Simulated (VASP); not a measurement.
# C₂HSeF: screened Coulomb integrals of an active space by constrained RPA

C₂HSeF, molecule in box, 5 atoms in the cell. PBE, constrained RPA for the effective Coulomb interaction; PAW potentials F_GW, C_GW, Se_GW, H_GW (PBE set).

Room added around the molecule (Å): 8; Target states: HOMO-1 to LUMO+1; Empty bands asked for: 348; Cutoff of the response function (eV): 80.

## Input

INCAR.step1:
```
ALGO = Normal
EDIFF = 1E-7
ENCUT = 490
GGA = PE
ISMEAR = -1
LASPH = True
LCHARG = False
LWAVE = True
NELM = 150
PREC = Accurate
SIGMA = 0.02
```

INCAR.step2, as INCAR.step1 but for:
```
- NELM = 150
+ LOPTICS = True
+ NBANDS = 359
+ NELM = 40
+ NELMIN = 12
```

INCAR.step3:
```
SYSTEM = HC2SeF
ENCUT    = 490            ! plane-wave cutoff, eV
PREC     = Accurate       ! precision mode
ISMEAR   = -1             ! smearing method
SIGMA    = 0.02           ! smearing width, eV
LASPH    = .True.         ! aspherical terms in the spheres
GGA      = PE             ! functional
ALGO     = CRPA           ! electronic algorithm
NBANDS   = 360            ! bands
ENCUTGW  = 80             ! cutoff of the response function
PRECFOCK = Fast         
LOCALIZED_BASIS= BLOCH        
LWAVE    = .False.        ! write WAVECAR
LCHARG   = .False.        ! write CHGCAR
NCRPA_BANDS= 10 11 12 13  
NTARGET_STATES= 10 11 12 13   
```

KPOINTS:
```
k-points
0
Gamma
  1 1 1
```

POSCAR:
```
HC2SeF
1.0
   10.3800000000      0.0000000000      0.0000000000
    0.0000000000     10.6900000000      0.0000000000
    0.0000000000      0.0000000000     10.4300000000
F C Se H
1 2 1 1
Direct
    0.4586319900      0.3742235800      0.6164237800
    0.4712138700      0.4641487400      0.5342090100
    0.5376493300      0.5591347100      0.5017449600
    0.3855202300      0.5235500500      0.3835762200
    0.6144797700      0.6257764200      0.5098753600
```

Commands (each step's output is kept before the next begins):
```
cat potpaw_PBE.64/F_GW/POTCAR potpaw_PBE.64/C_GW/POTCAR potpaw_PBE.64/Se_GW/POTCAR potpaw_PBE.64/H_GW/POTCAR > POTCAR
cp INCAR.step1 INCAR
mpirun -np 4 vasp_std > vasp.out
cp INCAR.step2 INCAR
mpirun -np 4 vasp_std > vasp.out
cp INCAR.step3 INCAR
mpirun -np 4 vasp_std > vasp.out
```

## Result

- Screened Coulomb integral, mean over all pairs of target states (eV): 6.82
- Bare Coulomb integral, mean over all pairs (eV): 8.44
- Screened exchange between different states, mean (eV): 0.35
- Bare exchange between different states, mean (eV): 0.61

Target levels:

| Band | Energy (eV) | Occupation |
|---|---|---|
| 10 | -7.42 | 1.00 |
| 11 | -4.35 | 1.00 |
| 12 | -1.94 | 0.00 |
| 13 | -0.85 | 0.00 |

Screened density-density integrals (eV):

| Band | 10 | 11 | 12 | 13 |
|---|---|---|---|---|
| 10 | 7.76 | 6.87 | 7.04 | 6.52 |
| 11 | 6.87 | 7.64 | 6.56 | 6.27 |
| 12 | 7.04 | 6.56 | 6.93 | 6.35 |
| 13 | 6.52 | 6.27 | 6.35 | 7.51 |

Screened exchange integrals (eV):

| Band | 10 | 11 | 12 | 13 |
|---|---|---|---|---|
| 10 | 7.76 | 0.23 | 0.89 | 0.21 |
| 11 | 0.23 | 7.64 | 0.24 | 0.28 |
| 12 | 0.89 | 0.24 | 6.93 | 0.24 |
| 13 | 0.21 | 0.28 | 0.24 | 7.51 |

Bare density-density integrals (eV):

| Band | 10 | 11 | 12 | 13 |
|---|---|---|---|---|
| 10 | 9.93 | 8.66 | 8.70 | 7.99 |
| 11 | 8.66 | 9.74 | 8.08 | 7.27 |
| 12 | 8.70 | 8.08 | 8.50 | 7.73 |
| 13 | 7.99 | 7.27 | 7.73 | 9.95 |

VASP 6.6.1 took 158 s on 4 cores (Intel Xeon Platinum 8488C (Sapphire Rapids)), a shared host.
